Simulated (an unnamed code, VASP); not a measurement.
# Hf in two plane-wave programs

Aim: how closely do two programs agree when they are given the same cell, functional and k mesh? The cell is taken from a series of runs on this material, whose earlier steps may have relaxed, scaled, displaced or heated it; both programs get it as it stands.

Method: plane waves, with VASP 6.6.1 beside it; PBE, in the unnamed code.

## Step 1: Set-up

The structure is cubic, space group Im-3m (No. 229). The conventional cell has a = 3.544 Å, b = 3.544 Å, c = 3.544 Å, α = 90.00°, β = 90.00°, γ = 90.00°. Nearest to Hf lie 8 Hf at 3.07 Å.

## Step 2: unnamed code: single point, PBE, pair 1

The unnamed code runs on its PAW soft_1 files.

A single point takes one fixed geometry, so differences don't come from the geometry; what else differs is listed under the comparison.

Contents of input.yaml:

```yaml
crystal:
  lattice:
    - [-1.772003176, 1.772003176, 1.772003176]
    - [0.0, -3.544006352, 3.544006352]
    - [5.316009528, 1.772003176, 1.772003176]
  atoms:
    - { symbol: Hf, position: [0.0, 0.0, 0.0] }
    - { symbol: Hf, position: [0.75, 0.5, 0.25] }
    - { symbol: Hf, position: [0.5, 0.0, 0.5] }
    - { symbol: Hf, position: [0.25, 0.5, 0.75] }
kpoints:
  mp_grid: { grid: [14, 8, 8] }
hamiltonian:
  xc: pbe
  pseudopotentials: { kind: paw, paw: { folder: soft_1 } }
scf:
  occupations: { method: methfessel_paxton, width: 0.2 }
output:
  forces: true
  stress: true
  eigenvalues: true
```

Command:

```sh
dft run input.yaml --threads 4 --pin off --max-ram 16384MiB --backend cpu --events-out ev --progress --plain --runs-dir out
```

Numbers of over 12 decimals in the logs are rounded to 6 here.

Output:

```text
Engine: dft, aarch64-unknown-linux-gnu
Pseudopotentials: kind: paw
Pseudopotential: Hf, paw, valence charge 26, recommended cutoff 420 eV (normal), soft_1/Hf.paw
Functional definition: PBE
  parameter kappa = 0.804
  parameter beta = 0.066725
  exchange = pbe_x(kappa = kappa, mu = beta*pi^2/3)
  correlation = pbe_c(beta = beta)
Crystal: 4 atoms, lattice volume = 89.025 Å³
Basis set: ecut = 420 eV, 1739 PW (Γ), exchange–correlation on 48×72×80 points (8 copies of the dense FFT grid, shifted against one another)
Bands: 63, of which v1, the nominal top of the filled ones, is band 52 counted from 1 (51 counted from 0)
Symmetry: 16 space group operations
Space group: Im-3m (ITA 229), of the structure as read, at distance tolerance 4.5e-5 Å
k-points: 290 of 896
Non-local potential: Hf, projectors of the file, l = 0: 3, l = 1: 2, l = 2: 2, l = 3: 3
PAW form: soft (Blöchl's): semilocal exchange-correlation on the pseudo side does not see the compensation charge
PAW one-centre angular grid: Hf, 590 points (default); XC on 64 Gauss nodes
Initial density: superposition of atomic densities (chi_scale 0.1, normalization cell)
Initial wavefunctions: pseudopotential atomic-orbital guess
Functional: x = pbe(κ = 0.804, μ = 0.219515), c = pbe(β = 0.066725)
SCF iter   1: F=—  HF=-62888.485216 eV  |F-HF|=—  |Δ(HF+E_count)|=         —  Δρ=3.08e-2  dr2=1.10e0  ethr=3.10e-3  ⟨swp⟩=4.7  Hψ=52862  notcnv=0
preconditioner: auto → Kerker (q_TF=auto, 2.800 Å⁻¹)  [metal: Δε(μ)=0.002 eV  Ē_g=16.702 eV  σ=0.200 eV  W_gap=0.01  n_scr=36 (ndim 8)  ℏωp=38.6 eV  f_vac=0.000  D(μ)=7.55/eV (n_scr^D=88)]
SCF iter   2: F=—  HF=-62888.255956 eV  |F-HF|=—  |Δ(HF+E_count)|=   2.29e-1  S|Δr|=    0.00e0  Δρ=1.89e-2  dr2=4.17e-1  ethr=1.06e-3  ⟨swp⟩=2.4  Hψ=34327  notcnv=0  defer=358
SCF iter   3: F=—  HF=-62888.181455 eV  |F-HF|=—  |Δ(HF+E_count)|=   7.45e-2  S|Δr|=    0.00e0  Δρ=8.55e-3  dr2=8.21e-2  ethr=4.01e-4  ⟨swp⟩=2.0  Hψ=27885  notcnv=0  defer=358
SCF iter   4: F=—  HF=-62888.105748 eV  |F-HF|=—  |Δ(HF+E_count)|=   7.57e-2  S|Δr|=    0.00e0  Δρ=2.90e-3  dr2=3.53e-3  ethr=7.90e-5  ⟨swp⟩=2.0  Hψ=32649  notcnv=0  defer=358
SCF iter   5: F=—  HF=-62888.108603 eV  |F-HF|=—  |Δ(HF+E_count)|=   2.85e-3  S|Δr|=    0.00e0  Δρ=5.62e-4  dr2=2.99e-4  ethr=3.40e-6  ⟨swp⟩=2.2  Hψ=26622  notcnv=0  defer=358
SCF iter   6: F=—  HF=-62888.108863 eV  |F-HF|=—  |Δ(HF+E_count)|=   2.60e-4  S|Δr|=    0.00e0  Δρ=1.16e-4  dr2=6.06e-6  ethr=2.88e-7  ⟨swp⟩=2.1  Hψ=32849  notcnv=0  defer=358
SCF iter   7: F=—  HF=-62888.108871 eV  |F-HF|=—  |Δ(HF+E_count)|=   7.63e-6  S|Δr|=    0.00e0  Δρ=2.49e-5  dr2=3.38e-7  ethr=5.83e-9  ⟨swp⟩=2.9  Hψ=34336  notcnv=0  defer=889
SCF iter   8: F=-62888.108871 eV  HF=-62888.108871 eV  |F-HF|=2.91e-10  |Δ(HF+E_count)|=   1.41e-7  S|Δr|=    0.00e0  Δρ=3.98e-6  dr2=9.35e-9  ethr=9.62e-11  ⟨swp⟩=13.4  Hψ=102014  notcnv=0
SCF 1 converged in 8 iterations: F = -62888.108871 eV  dr2 = 9.35e-9
  greatest PAW one-centre occupation: 0.998 electrons in one spin orbital (limit 2), on the Hf atom at site 3 (counted from 0), in its partial waves of l = 0
SCF converged after 8 iterations
Stability not checked: this state was not tested for a lower state beside it, because cold or Methfessel-Paxton smearing, or corrected tetrahedra, fill the levels in a way that the test cannot read (fill_not_monotonic; see scf.lower_state_search)
Free energy (F): -62888.108871 eV
Harris-Foulkes:  -62888.108871 eV  (|F-HF|=2.91e-10)
Internal energy: -62888.111442 eV  (E = F + TS)
E sigma→0 (E₀):  -62888.109514 eV
Entropy (-TS):   0.002571 eV (0.643 meV/atom)
Fermi energy:    17.913152 eV
--- Per-component energies (eV) ---
  E_band       = -22.316900
  E_kinetic    = 1638.341403
  E_local      = -25186.356142  (includes V_loc(G=0)·N_el)
  E_nonlocal   = 230.063316
  E_hartree    = 12272.170986
  E_xc         = -1066.627762
  E_vxc        = -1019.734178  (∫ρ·V_xc dr)
  E_paw        = -30784.271029  (= ΣΔE_a)
  E_vpaw       = -228.965309  (= ΣTr[D̂ρ^β])
  E_aug_tail   = 0.000309  (compensation charges beyond the density's cutoff)
  E_ewald      = -19991.432524
  E_smearing   = 0.002571  (= −TS)
  E_closure    = -0.000000  (closes the sum)
  Σ components = -62888.108871   (vs F -62888.108871, Δ=0.00e0)
--- Forces (eV/Å), atoms counted from 1 ---
  atom   1  Hf     0.00000000     0.00000000     0.00000000
  atom   2  Hf    -0.00000000     0.00000000     0.00000000
  atom   3  Hf     0.00000000     0.00000000     0.00000000
  atom   4  Hf    -0.00000000    -0.00000000     0.00000000
  max |Σ_I F_I| component: 9.00e-27 eV/Å
--- Stress (GPa, compression-positive) ---
        0.083609      -0.046809      -0.046809
       -0.046809       0.061095      -0.009284
       -0.046809      -0.009284       0.061095
  P = ⅓ Tr σ = 0.0686 GPa (0.686 kbar)
--- Band table (eV; the first three rows and the last of 290) ---
  k-point 0: bands = [... 48 lower, 17.2313, 17.2313, 17.4113, 17.9022, 17.9022, 18.9987, 19.4438, 19.4439, ... 7 higher]
  k-point 1: bands = [... 48 lower, 17.1728, 17.4238, 17.4243, 17.7988, 17.9633, 18.8700, 19.3806, 19.3997, ... 7 higher]
  k-point 2: bands = [... 48 lower, 17.2500, 17.4402, 17.5575, 17.7385, 18.0868, 18.5471, 19.1935, 19.2526, ... 7 higher]
  k-point 289: bands = [... 48 lower, 16.7341, 16.7341, 17.4106, 17.4106, 18.9995, 18.9995, 19.6115, 19.6115, ... 7 higher]
```

The job ended after 18 s (4 threads of Arm Neoverse V2, shared host; peak memory 1.2 GiB).

The column dr2 measures how far the density is from self-consistency, as an energy; F and HF (Harris–Foulkes) agree once it is small.

The run ends at a pressure of 0.07 GPa.

## Step 3: VASP: single point, PBE, pair 1

The same cell, functional, mesh and smearing now go to VASP, with its own data sets.

Lines of VASP's logs that name or quote its potential files are left out.

Contents of INCAR:

```
SYSTEM = Hf
PREC = Accurate
ENCUT = 500
EDIFF = 1E-06
NELM = 120
ISMEAR = 1
SIGMA = 0.2
LREAL = .FALSE.
ALGO = Normal
GGA = PE
NBANDS = 26
LASPH = .TRUE.
LORBIT = 11
LWAVE = .FALSE.
LCHARG = .FALSE.
ISIF = 2
GGA_COMPAT = .FALSE.
KPAR = 2
```

Contents of POSCAR:

```
Hf
1.0
   -1.7720031760      1.7720031760      1.7720031760
    0.0000000000     -3.5440063520      3.5440063520
    5.3160095280      1.7720031760      1.7720031760
Hf
4
Direct
    0.0000000000      0.0000000000      0.0000000000
    0.7500000000      0.5000000000      0.2500000000
    0.5000000000      0.0000000000      0.5000000000
    0.2500000000      0.5000000000      0.7500000000
```

Contents of KPOINTS:

```
Automatic mesh
0
Gamma
14 8 8
0 0 0
```

Potentials, in the order of the species: Hf_pv (PBE family, release 64).

Command:

```sh
mpirun -np 2 vasp_std
```

Output:

```text
[banner, memory and clock lines left out]
running    2 mpi-ranks, on    1 nodes
 distrk:  each k-point on    1 cores,    2 groups
 distr:  one band on    1 cores,    1 groups

 POSCAR found type information on POSCAR Hf
 POSCAR found :  1 types and       4 ions
 LDA part: xc-table for (Slater+PW92), standard interpolation
 POSCAR, INCAR and KPOINTS ok, starting setup
 FFT: planning ... GRIDC
 FFT: planning ... GRID_SOFT
 FFT: planning ... GRID
 WAVECAR not read
 entering main loop
       N       E                     dE             d eps       ncg     rms          rms(c)
DAV:   1     0.144854432952E+03    0.14485E+03   -0.22046E+04 15480   0.142E+03
DAV:   2    -0.320671910004E+02   -0.17692E+03   -0.17344E+03 17832   0.334E+02
DAV:   3    -0.401321516945E+02   -0.80650E+01   -0.77533E+01 20352   0.436E+01
DAV:   4    -0.403253767756E+02   -0.19323E+00   -0.19129E+00 18062   0.661E+00
DAV:   5    -0.403290426134E+02   -0.36658E-02   -0.36601E-02 19310   0.799E-01    0.897E+01
DAV:   6    -0.393112255508E+02    0.10178E+01   -0.10314E+00 15966   0.584E+00    0.511E+01
DAV:   7    -0.389842852714E+02    0.32694E+00   -0.15492E+00 15740   0.686E+00    0.272E+00
DAV:   8    -0.389717446695E+02    0.12541E-01   -0.10603E-01 17090   0.176E+00    0.170E-01
DAV:   9    -0.389718391392E+02   -0.94470E-04   -0.25454E-03 19186   0.270E-01    0.169E-01
DAV:  10    -0.389718051837E+02    0.33955E-04   -0.25869E-04 17910   0.990E-02    0.378E-01
DAV:  11    -0.389717945260E+02    0.10658E-04   -0.66533E-05 16432   0.480E-02    0.105E-02
DAV:  12    -0.389717944435E+02    0.82516E-07   -0.29123E-06 16940   0.979E-03
   1 F= -.38971794E+02 E0= -.38972645E+02  d E =0.255255E-02
```

OUTCAR, selected parts (step 3):

```text
ion  position               nearest neighbor table
   1  0.000  0.000  0.000-   2 3.07   4 3.07   2 3.07   4 3.07   3 3.07   3 3.07   2 3.54   4 3.54
                             2 3.54   4 3.54   3 3.54   3 3.54
   2  0.750  0.500  0.250-   1 3.07   3 3.07   1 3.07   3 3.07   4 3.07   4 3.07   3 3.54   1 3.54
                             3 3.54   1 3.54   4 3.54   4 3.54
   3  0.500  0.000  0.500-   2 3.07   4 3.07   2 3.07   4 3.07   1 3.07   1 3.07   4 3.54   2 3.54
                             4 3.54   2 3.54   1 3.54   1 3.54
   4  0.250  0.500  0.750-   1 3.07   3 3.07   1 3.07   3 3.07   2 3.07   2 3.07   1 3.54   3 3.54
                             1 3.54   3 3.54   2 3.54   2 3.54

  LATTYP: Found a simple monoclinic cell.
 ALAT       =     3.0691995320
 B/A-ratio  =     1.6329931619
 C/A-ratio  =     1.9148542155
 COS(beta)  =    -0.1740776560

 Subroutine GETGRP returns: Found  4 space group operations
 (whereof  4 operations were pure point group operations)

The static configuration has the point symmetry C_2h.

 Found    290 irreducible k-points:

   k-points           NKPTS =    290   k-points in BZ     NKDIM =    290   number of bands    NBANDS=     26

   dimension x,y,z NGX =    24 NGY =   40 NGZ =   48
   dimension x,y,z NGXF=    48 NGYF=   80 NGZF=   96

   ENCUT  =  500.0 eV  36.75 Ry    6.06 a.u.   5.60  9.14 10.72*2*pi/ulx,y,z

   NELECT =      40.0000    total number of electrons

 k-points in reciprocal lattice and weights: Automatic mesh
   0.00000000  0.00000000  0.00000000       0.001
   0.07142857  0.00000000 -0.00000000       0.002
   0.14285714  0.00000000  0.00000000       0.002
   0.21428571  0.00000000  0.00000000       0.002
   0.28571429  0.00000000  0.00000000       0.002
   0.35714286  0.00000000  0.00000000       0.002
   0.42857143  0.00000000  0.00000000       0.002
   0.50000000  0.00000000  0.00000000       0.001
   0.00000000  0.12500000  0.00000000       0.002
[...]
0.42857143  0.50000000  0.50000000       0.002
   0.50000000  0.50000000  0.50000000       0.001

 average (electrostatic) potential at core
       1 -37.2997       2 -37.2997       3 -37.2997       4 -37.2997

 E-fermi :   4.6034

 k-point     1 :       0.0000    0.0000    0.0000
  band No.  band energies     occupation
    ...
     17       3.9225      2.00002
     18       3.9225      2.00002
     19       4.1108      2.00273
     20       4.5955      1.06753
     21       4.5955      1.06753
     22       5.6931     -0.00000
     23       6.1446     -0.00000
     24       6.1446     -0.00000
     25       6.1460     -0.00000
     26       8.5816     -0.00000

 k-point     2 :       0.0714    0.0000   -0.0000
  band No.  band energies     occupation
    ...
     16       2.4163      2.00000
     17       3.8963      2.00001
     18       3.9101      2.00001
     19       4.2059      2.01663
     20       4.2959      2.05190
     21       4.9321     -0.04216
     22       5.4833     -0.00000
     23       6.0603     -0.00000
     24       6.0814     -0.00000
     25       6.2926     -0.00000
    ...

 k-point     3 :       0.1429    0.0000    0.0000
  band No.  band energies     occupation
    ...
     16       2.9272      2.00000
     17       3.7952      2.00000
     18       3.8812      2.00000
     19       4.0046      2.00019
     20       4.4506      1.96067
     21       4.9809     -0.02263
     22       5.3968     -0.00000
     23       5.8111     -0.00000
     24       5.8686     -0.00000
     25       6.7303     -0.00000
    ...

  Total       -0.1369272     -0.1502671     -0.1502671     -0.0261702     -0.0036512     -0.0261702
  in kB       -2.4642624     -2.7043390     -2.7043390     -0.4709810     -0.0657105     -0.4709810
  external PRESSURE =      -2.6243135 kB  Pullay stress =       0.0000000 kB

  energy-cutoff  :      500.00
  volume of cell :       89.03
      direct lattice vectors                 reciprocal lattice vectors
    -1.772003176  1.772003176  1.772003176    -0.141083269  0.211624903  0.211624903
     0.000000000 -3.544006352  3.544006352     0.000000000 -0.141083269  0.141083269
     5.316009528  1.772003176  1.772003176     0.141083269  0.070541634  0.070541634

 POSITION                                       TOTAL-FORCE (eV/Angst)
 -----------------------------------------------------------------------------------
      0.00000      0.00000      0.00000        -0.000000     -0.000000      0.000000
      0.00000     -0.00000      3.54401        -0.000000      0.000000     -0.000000
      1.77200      1.77200      1.77200         0.000000      0.000000      0.000000
      3.54401      0.00000      3.54401        -0.000000     -0.000000      0.000000
 -----------------------------------------------------------------------------------
    total drift:                               -0.000000      0.000000      0.000000

  FREE ENERGIE OF THE ION-ELECTRON SYSTEM (eV)
  ---------------------------------------------------
  free  energy   TOTEN  =       -38.9717944435 eV

  energy  without entropy=      -38.9743469975  energy(sigma->0) =      -38.97264529

 total charge
# of ion       s       p       d       tot
------------------------------------------
    1        0.384   6.362   1.594   8.341
    2        0.384   6.362   1.594   8.341
    3        0.384   6.362   1.594   8.341
    4        0.384   6.362   1.594   8.341
--------------------------------------------------
tot          1.536  25.450   6.377  33.363

[... 3 further parts left out ...]
```

The run ends at a pressure of -0.26 GPa.

## Step 4: Side by side

Known differences besides the potentials themselves: the data sets hold 104 valence electrons in the unnamed code (on its PAW soft_1 files) and 40 in VASP; the cutoff is 420 eV in the unnamed code and 500 eV in VASP. Total energies have different zeros and are not compared.

Both answers:

| quantity | unnamed code | VASP | difference |
| --- | --- | --- | --- |
| pressure (GPa) | 0.07 | -0.26 | +0.33 |

## Step 5: unnamed code: single point, PBE, pair 2

With cell and atoms fixed, the geometry can't cause a difference; cores, projectors, grids and the points listed under the comparison can.

The cell is taken from a series of runs on this material, whose earlier steps may have relaxed, scaled, displaced or heated it; both programs get it as it stands.

input.yaml, the sections that differ from step 2:

```yaml
crystal:
  lattice:
    - [-1.772003176, 1.772003176, 1.772003176]
    - [0.0, -3.544006352, 3.544006352]
    - [5.316009528, 1.772003176, 1.772003176]
  atoms:
    - { symbol: Hf, position: [0.0227749675, 0.0, -0.0048661226] }
    - { symbol: Hf, position: [0.7272250325, 0.5, 0.2548661226] }
    - { symbol: Hf, position: [0.4772250325, 0.0, 0.5048661226] }
    - { symbol: Hf, position: [0.2727749675, 0.5, 0.7451338774] }
# kpoints, hamiltonian, scf, output: as in step 2
```

Command:

```sh
dft run input.yaml --threads 4 --pin off --max-ram 16384MiB --backend cpu --events-out ev --progress --plain --runs-dir out
```

Output:

```text
[...]
Crystal: 4 atoms, lattice volume = 89.025 Å³
Basis set: ecut = 420 eV, 1739 PW (Γ), exchange–correlation on 48×72×80 points (8 copies of the dense FFT grid, shifted against one another)
Bands: 63, of which v1, the nominal top of the filled ones, is band 52 counted from 1 (51 counted from 0)
Symmetry: 4 space group operations
[...]
k-points: 290 of 896
[...]
k-point 0: bands = [... 48 lower, 17.2291, 17.2300, 17.4501, 17.8783, 17.9236, 19.0011, 19.4070, 19.4807, ... 7 higher]
  k-point 1: bands = [... 48 lower, 17.1721, 17.4215, 17.4619, 17.8042, 17.9580, 18.8724, 19.3428, 19.4331, ... 7 higher]
  k-point 2: bands = [... 48 lower, 17.2497, 17.4777, 17.5632, 17.7348, 18.0844, 18.5494, 19.1561, 19.2772, ... 7 higher]
  k-point 289: bands = [... 48 lower, 16.7159, 16.7159, 17.4289, 17.4289, 18.9025, 18.9025, 19.6901, 19.6901, ... 7 higher]
[key lines of the parts left out:]
SCF converged after 9 iterations
Free energy (F): -62888.134278 eV
Fermi energy:    17.917028 eV
P = ⅓ Tr σ = 0.1928 GPa (1.928 kbar)
```

It took 28 s on 4 threads of Arm Neoverse V2, shared host; peak memory 1.2 GiB.

The run ends at a pressure of 0.19 GPa, with forces up to 0.22 eV/Å.

## Step 6: VASP: single point, PBE, pair 2

The same cell, functional, mesh and smearing now go to VASP, with its own data sets.

INCAR is that of step 3.

Contents of POSCAR:

```
Hf
1.0
   -1.7720031760      1.7720031760      1.7720031760
    0.0000000000     -3.5440063520      3.5440063520
    5.3160095280      1.7720031760      1.7720031760
Hf
4
Direct
    0.0227749675      0.0000000000      0.9951338774
    0.7272250325      0.5000000000      0.2548661226
    0.4772250325      0.0000000000      0.5048661226
    0.2727749675      0.5000000000      0.7451338774
```

KPOINTS is that of step 3.

Command:

```sh
mpirun -np 2 vasp_std
```

Output:

```text
[... set-up lines as in an earlier step ...]
 entering main loop
       N       E                     dE             d eps       ncg     rms          rms(c)
DAV:   1     0.145515427219E+03    0.14552E+03   -0.22026E+04 15376   0.142E+03
DAV:   2    -0.319980659524E+02   -0.17751E+03   -0.17407E+03 17804   0.336E+02
DAV:   3    -0.401675042770E+02   -0.81694E+01   -0.78791E+01 20264   0.439E+01
DAV:   4    -0.403694671004E+02   -0.20196E+00   -0.19961E+00 17992   0.675E+00
[...]
DAV:  12    -0.389978379651E+02    0.10240E-04   -0.11794E-04 18204   0.832E-02    0.203E-01
DAV:  13    -0.389978366279E+02    0.13372E-05   -0.38459E-05 16498   0.352E-02    0.225E-02
DAV:  14    -0.389978365066E+02    0.12128E-06   -0.31417E-06 13768   0.119E-02
   1 F= -.38997837E+02 E0= -.38998740E+02  d E =0.271019E-02
```

From OUTCAR (step 6):

```text
  Total       -0.1746776     -0.0477314     -0.0477314     -0.1733020     -0.0097246     -0.1733021
  in kB       -3.1436517     -0.8590159     -0.8590159     -3.1188951     -0.1750119     -3.1188956
  external PRESSURE =      -1.6205612 kB  Pullay stress =       0.0000000 kB

 POSITION                                       TOTAL-FORCE (eV/Angst)
 -----------------------------------------------------------------------------------
      5.24978      1.80374      1.80374        -0.054224      0.038706      0.038706
      0.06623     -0.03173      3.51227         0.054224     -0.038706     -0.038706
      1.83823      1.74027      1.74027         0.192621     -0.084338     -0.084338
      3.47778      0.03173      3.57574        -0.192621      0.084338      0.084338
 -----------------------------------------------------------------------------------
    total drift:                                0.000000      0.000000      0.000000

  FREE ENERGIE OF THE ION-ELECTRON SYSTEM (eV)
  ---------------------------------------------------
  free  energy   TOTEN  =       -38.9978365066 eV

  energy  without entropy=      -39.0005466985  energy(sigma->0) =      -38.99873990

[... 2 parts as in an earlier step ...]

[... 1 further part left out ...]
[key lines of the parts left out:]
E-fermi :   4.6074
```

The run ends at a pressure of -0.16 GPa, with forces up to 0.23 eV/Å.

## Step 7: Side by side

What differs besides the data sets and the points named for the pairs above, as far as they apply: the data sets hold 104 valence electrons in the unnamed code (on its PAW soft_1 files) and 40 in VASP. Total energies have different zeros and are not compared.

Compared:

```
      quantity  unnamed  VASP  difference
pressure (GPa)    0.19  -0.16       +0.35
```

Forces (eV/Å; atoms numbered as in POSCAR):

| atom | unnamed code x, y, z | VASP x, y, z |
| --- | --- | --- |
| Hf1 | -0.051, 0.039, 0.039 | -0.054, 0.039, 0.039 |
| Hf2 | 0.051, -0.039, -0.039 | 0.054, -0.039, -0.039 |
| Hf3 | 0.187, -0.084, -0.084 | 0.193, -0.084, -0.084 |
| Hf4 | -0.187, 0.084, 0.084 | -0.193, 0.084, 0.084 |

The forces differ by 2.7 meV/Å r.m.s., which is 2.8 % of the r.m.s. force of 0.098 eV/Å (both taken over all components).

(Part 1 of 2 ends here.)

[Lines on the potential files, build, host, timing and source positions are cut from VASP's logs without a mark.]

[Logs are printed without paths, hosts, clocks, repeated set-up lines and the standing remarks that a program may print on its own settings, such as how far it seeks lower states.]

[Hosts, paths, dates, database ids (printed as entryN), source tags and the programs' standing remarks are cut or masked in the printed files.]

[VASP runs that did not converge can be left out without a line of their own.]
